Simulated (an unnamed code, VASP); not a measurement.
## TaC (TaC strained to the junction's net): VASP beside the unnamed code

Aim: how closely do two programs agree when they are given the same cell, functional and k mesh? The cell is generated by rule, not measured, and may not be a known phase. The structure shown is the end of the unnamed-code relaxation below.

Calculated with the unnamed code; plane waves, with VASP 6.6.1 beside it; PBE.

### 1. Starting point

Symmetry: I4/mmm, No. 139, tetragonal system. The conventional cell has a = 3.274 Å, b = 3.274 Å, c = 4.434 Å, α = 90.00°, β = 90.00°, γ = 90.00°. Nearest to C lie 6 Ta at 2.22 to 2.32 Å. Ta has 6 C at 2.22 to 2.32 Å nearest. Farther neighbours are not listed.

As a file:

```cif
data_structure
_symmetry_space_group_name_H-M 'I4/mmm'
_symmetry_Int_Tables_number 139
_cell_length_a 3.2740
_cell_length_b 3.2740
_cell_length_c 4.4338
_cell_angle_alpha 90.000
_cell_angle_beta 90.000
_cell_angle_gamma 90.000
_cell_volume 47.53
loop_
_atom_site_label
_atom_site_type_symbol
_atom_site_symmetry_multiplicity
_atom_site_Wyckoff_symbol
_atom_site_fract_x
_atom_site_fract_y
_atom_site_fract_z
_atom_site_occupancy
C1 C 2 a 0.00000 0.00000 0.00000 1
Ta1 Ta 2 b 0.00000 0.00000 0.50000 1
```

### 2. The unnamed code: relaxation, PBE

The unnamed code runs on its default PAW (the set named soft_2) files.

This run makes the geometry at which the two programs are then compared.

File input.yaml:

```yaml
crystal:
  lattice:
    - [3.274, 0.0, 0.0]
    - [0.0, 3.274, 0.0]
    - [0.0, 0.0, 4.3749053578]
  atoms:
    - { symbol: C, position: [0.0, 0.0, 0.0] }
    - { symbol: Ta, position: [0.5, 0.5, 0.0] }
    - { symbol: C, position: [0.5, 0.5, 0.5] }
    - { symbol: Ta, position: [0.0, 0.0, 0.5] }
kpoints:
  mp_grid: { grid: [10, 10, 7] }
scf:
  occupations: { method: fermi_dirac, width: 0.1 }
  max_iter: 150
hamiltonian:
  xc: pbe
relax:
  f_tol: 0.01
  max_steps: 40
  cell: { fix: [a, b, angles] }
```

On the command line:

```sh
> dft run input.yaml --threads 8 --pin off --max-ram 24576MiB --backend cpu --events-out ev --progress --plain --runs-dir out
```

Numbers of over 12 decimals in the logs are rounded to 6 here.

What it wrote:

```text
Engine: dft, aarch64-unknown-linux-gnu
Pseudopotentials: kind: paw
Pseudopotential: C, paw, valence charge 4, recommended cutoff 420 eV (normal), C.paw
Pseudopotential: Ta, paw, valence charge 13, recommended cutoff 420 eV (normal), Ta.paw
Functional definition: PBE
  parameter kappa = 0.804
  parameter beta = 0.066725
  exchange = pbe_x(kappa = kappa, mu = beta*pi^2/3)
  correlation = pbe_c(beta = beta)
Crystal: 4 atoms, lattice volume = 46.895 Å³
Basis set: ecut = 420 eV, 911 PW (Γ), exchange–correlation on 48×48×60 points (8 copies of the dense FFT grid, shifted against one another)
Bands: 21, of which v1, the nominal top of the filled ones, is band 17 counted from 1 (16 counted from 0)
Symmetry: 32 space group operations
Space group: I4/mmm (ITA 139), of the structure as read, at distance tolerance 3.6e-5 Å
k-points: 84 of 700
Non-local potential: C, projectors of the file, l = 0: 2, l = 1: 2, l = 2: 1
Non-local potential: Ta, projectors of the file, l = 0: 3, l = 1: 2, l = 2: 2, l = 3: 1
PAW form: soft (Blöchl's): semilocal exchange-correlation on the pseudo side does not see the compensation charge
PAW one-centre angular grid: C, 110 points (default); XC on 64 Gauss nodes
PAW one-centre angular grid: Ta, 590 points (default); XC on 64 Gauss nodes
Initial density: superposition of atomic densities (neutral atoms: chi_scale 0, normalization atom), corrected by the library's trained network
Initial wavefunctions: pseudopotential atomic-orbital guess
Functional: x = pbe(κ = 0.804, μ = 0.219515), c = pbe(β = 0.066725)
SCF iter   1: F=—  HF=-20368.532104 eV  |F-HF|=—  |Δ(HF+E_count)|=         —  Δρ=2.52e-3  dr2=3.17e-3  ethr=1.77e-3  ⟨swp⟩=5.2  Hψ=17155  notcnv=0  defer=16
automatic band count: the SCF goes on with 25 bands, as 21 were too few: the levels above may hold too much charge
preconditioner: auto → Kerker (q_TF=auto, 2.586 Å⁻¹)  [metal: Δε(μ)=0.022 eV  Ē_g=9.369 eV  σ=0.100 eV  W_gap=0.06  n_scr=14 (ndim 8)  ℏωp=23.0 eV  f_vac=0.000  D(μ)=1.48/eV (n_scr^D=6)]
SCF iter   2: F=—  HF=-20368.531229 eV  |F-HF|=—  |Δ(HF+E_count)|=   8.75e-4  Δρ=1.05e-3  dr2=3.00e-4  ethr=9.32e-6  ⟨swp⟩=2.1  Hψ=3663  notcnv=0  defer=14
SCF iter   3: F=—  HF=-20368.531346 eV  |F-HF|=—  |Δ(HF+E_count)|=   1.17e-4  Δρ=4.21e-4  dr2=3.72e-5  ethr=8.82e-7  ⟨swp⟩=2.2  Hψ=2605  notcnv=0  defer=14
SCF iter   4: F=—  HF=-20368.531435 eV  |F-HF|=—  |Δ(HF+E_count)|=   8.96e-5  Δρ=5.58e-5  dr2=1.21e-6  ethr=1.09e-7  ⟨swp⟩=2.4  Hψ=2804  notcnv=0  defer=14
iter 5 did not close the SCF: its close was put off for the readings that it lacked (scf_convergence_deferred on its scf_iter line)
SCF iter   5: F=-20368.531435 eV  HF=-20368.531435 eV  |F-HF|=4.50e-9  |Δ(HF+E_count)|=   3.10e-7  Δρ=1.37e-5  dr2=4.12e-8  ethr=3.54e-9  ⟨swp⟩=2.4  Hψ=3067  notcnv=0  defer=14
SCF iter   6: F=-20368.531435 eV  HF=-20368.531435 eV  |F-HF|=8.33e-10  |Δ(HF+E_count)|=   8.73e-9  Δρ=2.85e-6  dr2=2.42e-9  ethr=1.21e-10  ⟨swp⟩=2.7  Hψ=6102  notcnv=0
SCF 1 converged in 6 iterations: F = -20368.531435 eV  dr2 = 2.42e-9
  greatest PAW one-centre occupation: 0.999 electrons in one spin orbital (limit 2), on the Ta atom at site 3 (counted from 0), in its partial waves of l = 0
relax step   1: F+E_penalty+E_count = -20368.53143550 eV  Δ(F+E_penalty+E_count) = +0.000e0 eV  max|allowed force component| = 4.743e-29 eV/Å  Δτ_max = 0.0000 Å  P = -11.143 GPa  Ω = 46.895 Å³  fix = [a, b, alpha, beta, gamma]  reactions: a -21.871, b -21.871 GPa  (6 SCF iters, dr2 threshold 1.00e-7 eV, accepted)
[...]
relax step   3: F+E_penalty+E_count = -20368.55009167 eV  Δ(F+E_penalty+E_count) = -7.043e-4 eV  max|allowed force component| = 2.100e-29 eV/Å  Δτ_max = 0.0000 Å  P = -15.588 GPa  Ω = 47.529 Å³  energy of the carried Pulay correction = -1.154e-3 eV  fix = [a, b, alpha, beta, gamma]  reactions: a -23.333, b -23.333 GPa  (4 SCF iters, dr2 threshold 4.00e-7 eV, accepted)
[...]
relax step   4: F+E_penalty+E_count = -20368.55010508 eV  Δ(F+E_penalty+E_count) = -1.341e-5 eV  max|allowed force component| = 3.254e-29 eV/Å  Δτ_max = 0.0000 Å  P = -15.546 GPa  Ω = 47.523 Å³  energy of the carried Pulay correction = -1.143e-3 eV  fix = [a, b, alpha, beta, gamma]  reactions: a -23.319, b -23.319 GPa  (3 SCF iters, dr2 threshold 2.37e-8 eV, accepted)
[...]
relax step   5: F+E_penalty+E_count = -20368.55143328 eV  Δ(F+E_penalty+E_count) = -1.328e-3 eV  max|allowed force component| = 4.378e-29 eV/Å  Δτ_max = 0.0000 Å  P = -15.516 GPa  Ω = 47.523 Å³  fix = [a, b, alpha, beta, gamma]  reactions: a -23.303, b -23.303 GPa  stress off target by 5.78e-2 GPa on what of the cell is left free  SCF on the basis re-selected at this cell (its energy is not comparable with the rows above)  (5 SCF iters)
[...]
relax step   6: F+E_penalty+E_count = -20368.55142750 eV  Δ(F+E_penalty+E_count) = +5.778e-6 eV  max|allowed force component| = 4.280e-29 eV/Å  Δτ_max = 0.0000 Å  P = -15.541 GPa  Ω = 47.526 Å³  energy of the carried Pulay correction = -6.454e-6 eV  fix = [a, b, alpha, beta, gamma]  reactions: a -23.311, b -23.311 GPa  (3 SCF iters, dr2 threshold 8.36e-9 eV, accepted)
[...]
relax step   7: F+E_penalty+E_count = -20368.55142987 eV  Δ(F+E_penalty+E_count) = -2.373e-6 eV  max|allowed force component| = 3.333e-29 eV/Å  Δτ_max = 0.0000 Å  P = -15.541 GPa  Ω = 47.526 Å³  fix = [a, b, alpha, beta, gamma]  reactions: a -23.311, b -23.311 GPa  stress off target by 1.04e-4 GPa on what of the cell is left free  SCF on the basis re-selected at this cell (its energy is not comparable with the rows above)  (4 SCF iters)
basis re-selected at this cell: Δ(F+E_penalty+E_count) = -2.373e-6 eV, ΔP = -0.000 GPa vs the last step (what re-selecting the basis moved, of the pressure what is left beyond the Pulay correction that the steps carried, after the strain that the cell walked since its last selection, with what the two solves' SCF thresholds leave and, on support functions, any second-order correction that the steps lacked; it is no m [...]
SCF converged after 4 iterations
Free energy (F): -20368.551430 eV
Harris-Foulkes:  -20368.551430 eV  (|F-HF|=5.82e-11)
Internal energy: -20368.506354 eV  (E = F + TS)
E sigma→0 (E₀):  -20368.528892 eV
Entropy (-TS):   -0.045076 eV (-11.269 meV/atom)
Fermi energy:    18.483089 eV
--- Per-component energies (eV) ---
  E_band       = -177.843911
  E_kinetic    = 904.259040
  E_local      = -1196.550642  (includes V_loc(G=0)·N_el)
  E_nonlocal   = 80.004460
  E_hartree    = 400.077748
  E_xc         = -533.111555
  E_vxc        = -527.405404  (∫ρ·V_xc dr)
  E_paw        = -16990.544996  (= ΣΔE_a)
  E_vpaw       = -238.307214  (= ΣTr[D̂ρ^β])
  E_aug_tail   = 0.000318  (compensation charges beyond the density's cutoff)
  E_ewald      = -3032.640727
  E_smearing   = -0.045076  (= −TS)
  E_closure    = -0.000000  (closes the sum)
  Σ components = -20368.551430   (vs F -20368.551430, Δ=0.00e0)
--- Forces (eV/Å), atoms counted from 1 ---
  atom   1  C      0.00000000     0.00000000     0.00000000
  atom   2  Ta     0.00000000     0.00000000     0.00000000
  atom   3  C      0.00000000     0.00000000     0.00000000
  atom   4  Ta    -0.00000000    -0.00000000     0.00000000
  max |Σ_I F_I| component: 4.34e-29 eV/Å
--- Stress (GPa, compression-positive) ---
      -23.310818      -0.000000       0.000000
        0.000000     -23.310818       0.000000
        0.000000       0.000000      -0.000104
  P = ⅓ Tr σ = -15.5406 GPa (-155.406 kbar)
--- Relaxed structure (5 steps of the walk, 5 accepted, 2 SCFs on fresh bases) ---
  F+E_penalty+E_count = -20368.55142987 eV   max|allowed force component| = 3.333e-29 eV/Å   (the final SCF, on the basis selected at the relaxed cell)
  cell:  # Å, volume = 47.5265 Å³
    - [3.274, 0, 0.0]
    - [0, 3.274, 0.0]
    - [0.0, 0.0, 4.433821]
  atoms:
    - { symbol: C, position: [0, 0, 0] }
    - { symbol: Ta, position: [0.500000, 0.500000, 0] }
    - { symbol: C, position: [0.500000, 0.500000, 0.500000] }
    - { symbol: Ta, position: [0, 0, 0.500000] }
```

Elapsed: 6.6 s, on 8 threads of Arm Neoverse N1, shared host; peak memory 0.45 GiB.

In the SCF lines HF is the Harris–Foulkes energy and dr2 the Hartree energy of the density residual, in eV; the loop may stop once dr2 is under the threshold and the program's other checks hold. Hψ counts applications of the Hamiltonian.

### 3. VASP: single point, PBE

The same cell, functional, mesh and smearing now go to VASP, with its own data sets.

Lines of VASP's logs that name or quote its potential files are left out.

File INCAR:

```
SYSTEM = TaC
PREC = Accurate
ENCUT = 600
EDIFF = 1E-06
NELM = 120
ISMEAR = -1
SIGMA = 0.1
LREAL = .FALSE.
ALGO = Normal
GGA = PE
NBANDS = 21
LASPH = .TRUE.
LORBIT = 11
LWAVE = .FALSE.
LCHARG = .FALSE.
ISIF = 2
GGA_COMPAT = .FALSE.
```

File POSCAR:

```
TaC
1.0
    3.2740000000      0.0000000000      0.0000000000
    0.0000000000      3.2740000000      0.0000000000
    0.0000000000      0.0000000000      4.4338205609
C Ta
2 2
Direct
    0.0000000000      0.0000000000      0.0000000000
    0.5000000000      0.5000000000      0.5000000000
    0.5000000000      0.5000000000      0.0000000000
    0.0000000000      0.0000000000      0.5000000000
```

File KPOINTS:

```
Automatic mesh
0
Gamma
10 10 7
0 0 0
```

Potentials, in the order of the species: C and Ta_pv (PBE family, release 64).

On the command line:

```sh
> mpirun -np 1 vasp_std
```

What it wrote:

```text
[banner, memory and clock lines left out]
running    1 mpi-ranks, on    1 nodes
 distrk:  each k-point on    1 cores,    1 groups
 distr:  one band on    1 cores,    1 groups

 POSCAR found type information on POSCAR C Ta
 POSCAR found :  2 types and       4 ions
 LDA part: xc-table for (Slater+PW92), standard interpolation
 POSCAR, INCAR and KPOINTS ok, starting setup
 FFT: planning ... GRIDC
 FFT: planning ... GRID_SOFT
 FFT: planning ... GRID
 WAVECAR not read
 entering main loop
       N       E                     dE             d eps       ncg     rms          rms(c)
DAV:   1     0.239671129594E+03    0.23967E+03   -0.18103E+04  3528   0.164E+03
DAV:   2    -0.393060729647E+02   -0.27898E+03   -0.26956E+03  4134   0.426E+02
DAV:   3    -0.510302232476E+02   -0.11724E+02   -0.11426E+02  4496   0.746E+01
DAV:   4    -0.512482011358E+02   -0.21798E+00   -0.21612E+00  4435   0.947E+00
DAV:   5    -0.512529717395E+02   -0.47706E-02   -0.47676E-02  4419   0.112E+00    0.305E+01
DAV:   6    -0.443597330495E+02    0.68932E+01   -0.37076E+01  4061   0.334E+01    0.115E+01
DAV:   7    -0.442431981776E+02    0.11653E+00   -0.12986E+00  4198   0.672E+00    0.665E+00
DAV:   8    -0.442019895101E+02    0.41209E-01   -0.17575E-01  4074   0.281E+00    0.491E-01
DAV:   9    -0.441978578008E+02    0.41317E-02   -0.34061E-02  4355   0.861E-01    0.222E-01
DAV:  10    -0.441974373039E+02    0.42050E-03   -0.47992E-03  4294   0.493E-01    0.508E-02
DAV:  11    -0.441973913737E+02    0.45930E-04   -0.19063E-04  4487   0.104E-01    0.226E-02
DAV:  12    -0.441973846572E+02    0.67165E-05   -0.33346E-05  4715   0.393E-02    0.655E-03
DAV:  13    -0.441973840277E+02    0.62947E-06   -0.18959E-06  3290   0.981E-03
   1 F= -.44197384E+02 E0= -.44174849E+02  d E =-.450701E-01
```

OUTCAR, selected parts (step 3):

```text
ion  position               nearest neighbor table
   1  0.000  0.000  0.000-   4 2.22   4 2.22   3 2.32   3 2.32   3 2.32   3 2.32
   2  0.500  0.500  0.500-   3 2.22   3 2.22   4 2.32   4 2.32   4 2.32   4 2.32
   3  0.500  0.500  0.000-   2 2.22   2 2.22   1 2.32   1 2.32   1 2.32   1 2.32   4 3.21   4 3.21
                             4 3.21   4 3.21   4 3.21   4 3.21   4 3.21   4 3.21
   4  0.000  0.000  0.500-   1 2.22   1 2.22   2 2.32   2 2.32   2 2.32   2 2.32   3 3.21   3 3.21
                             3 3.21   3 3.21   3 3.21   3 3.21   3 3.21   3 3.21

  LATTYP: Found a simple tetragonal cell.
 ALAT       =     3.2740000000
 C/A-ratio  =     1.3542518512

 Subroutine GETGRP returns: Found 16 space group operations
 (whereof 16 operations were pure point group operations)

The static configuration has the point symmetry D_4h.

 Found     84 irreducible k-points:

   k-points           NKPTS =     84   k-points in BZ     NKDIM =     84   number of bands    NBANDS=     21

   dimension x,y,z NGX =    28 NGY =   28 NGZ =   36
   dimension x,y,z NGXF=    56 NGYF=   56 NGZF=   72

   ENCUT  =  600.0 eV  44.10 Ry    6.64 a.u.   6.54  6.54  8.86*2*pi/ulx,y,z

   NELECT =      30.0000    total number of electrons

 k-points in reciprocal lattice and weights: Automatic mesh
   0.00000000  0.00000000  0.00000000       0.001
   0.10000000  0.00000000  0.00000000       0.006
   0.20000000  0.00000000  0.00000000       0.006
   0.30000000  0.00000000  0.00000000       0.006
   0.40000000  0.00000000  0.00000000       0.006
   0.50000000  0.00000000  0.00000000       0.003
   0.10000000  0.10000000  0.00000000       0.006
   0.20000000  0.10000000  0.00000000       0.011
   0.30000000  0.10000000  0.00000000       0.011
[...]
0.50000000  0.40000000  0.42857143       0.011
   0.50000000  0.50000000  0.42857143       0.003

 average (electrostatic) potential at core
       1 -47.4486       2 -47.4486       3 -36.2163       4 -36.2163

 E-fermi :   7.6573

 k-point     1 :       0.0000    0.0000    0.0000
  band No.  band energies     occupation
    ...
     14       6.3273      2.00000
     15       6.7792      1.99969
     16       7.1790      1.98340
     17       7.1790      1.98340
     18       7.3734      1.88945
     19       7.9868      0.07146
     20       8.3875      0.00135
     21      10.0406      0.00000

 k-point     2 :       0.1000    0.0000    0.0000
  band No.  band energies     occupation
    ...
     13       5.8146      2.00000
     14       5.8570      2.00000
     15       5.9784      2.00000
     16       6.4254      1.99999
     17       7.4298      1.81356
     18       7.8148      0.34317
     19       9.1942      0.00000
     20       9.4380      0.00000
     21      10.7266      0.00000

 k-point     3 :       0.2000    0.0000    0.0000
  band No.  band energies     occupation
    ...
     12       4.4573      2.00000
     13       4.7454      2.00000
     14       5.0107      2.00000
     15       6.4283      1.99999
     16       6.7154      1.99984
     17       8.0721      0.03110
     18       8.4652      0.00062
     19      10.2410      0.00000
     20      10.7458      0.00000
     21      11.2296      0.00000

  Total       -6.7976715     -6.7976715      0.1472751      0.0000000     -0.0000000      0.0000000
  in kB     -229.1581406   -229.1581406      4.9648292      0.0000000     -0.0000000      0.0000000
  external PRESSURE =    -151.1171507 kB  Pullay stress =       0.0000000 kB

  energy-cutoff  :      600.00
  volume of cell :       47.53
      direct lattice vectors                 reciprocal lattice vectors
     3.274000000  0.000000000  0.000000000     0.305436775  0.000000000  0.000000000
     0.000000000  3.274000000  0.000000000     0.000000000  0.305436775  0.000000000
     0.000000000  0.000000000  4.433820561     0.000000000  0.000000000  0.225539123

 POSITION                                       TOTAL-FORCE (eV/Angst)
 -----------------------------------------------------------------------------------
      0.00000      0.00000      0.00000        -0.000000     -0.000000     -0.000000
      1.63700      1.63700      2.21691         0.000000      0.000000      0.000000
      1.63700      1.63700      0.00000         0.000000      0.000000     -0.000000
      0.00000      0.00000      2.21691        -0.000000     -0.000000     -0.000000
 -----------------------------------------------------------------------------------
    total drift:                                0.000000      0.000000     -0.000000

  FREE ENERGIE OF THE ION-ELECTRON SYSTEM (eV)
  ---------------------------------------------------
  free  energy   TOTEN  =       -44.1973840277 eV

  energy  without entropy=      -44.1523139224  energy(sigma->0) =      -44.17484898

 total charge
# of ion       s       p       d       tot
------------------------------------------
    1        0.855   1.535   0.000   2.391
    2        0.855   1.535   0.000   2.391
    3        0.285   6.234   2.293   8.813
    4        0.285   6.234   2.293   8.813
--------------------------------------------------
tot          2.281  15.540   4.586  22.406

[... 3 further parts left out ...]
```

The run ends at a pressure of -15.11 GPa.

### 4. Comparison

Known differences besides the potentials themselves: the data sets hold 34 valence electrons in the unnamed code (on its default PAW (the set named soft_2) files) and 30 in VASP; the cutoff is 420 eV in the unnamed code and 600 eV in VASP; the unnamed code's pressure holds a Pulay correction, VASP's none. Total energies have different zeros and are not compared.

The two programs side by side:

```
      quantity  unnamed   VASP  difference
pressure (GPa)  -15.54  -15.11       -0.43
```

### 5. Results

```json
{"difference in pressure (single point, PBE)": "-0.43 GPa"}
```

**Reading.** The difference in pressure is -0.43 GPa (single point, PBE), within the 1 GPa picked in this series as the mark of a large difference. The data sets hold unlike numbers of valence electrons (34 in the unnamed code and 30 in VASP), so part of the differences may come from the potentials. How closely two codes agree says nothing of how well the functional describes the real material.

[Lines on the potential files, build, host, timing and source positions are cut from VASP's logs without a mark.]

[Logs are printed without paths, hosts, clocks, repeated set-up lines and the standing remarks that a program may print on its own settings, such as how far it seeks lower states.]

[Hosts, paths, dates, database ids (printed as entryN), source tags and the programs' standing remarks are cut or masked in the printed files.]

[VASP runs that did not converge can be left out without a line of their own.]
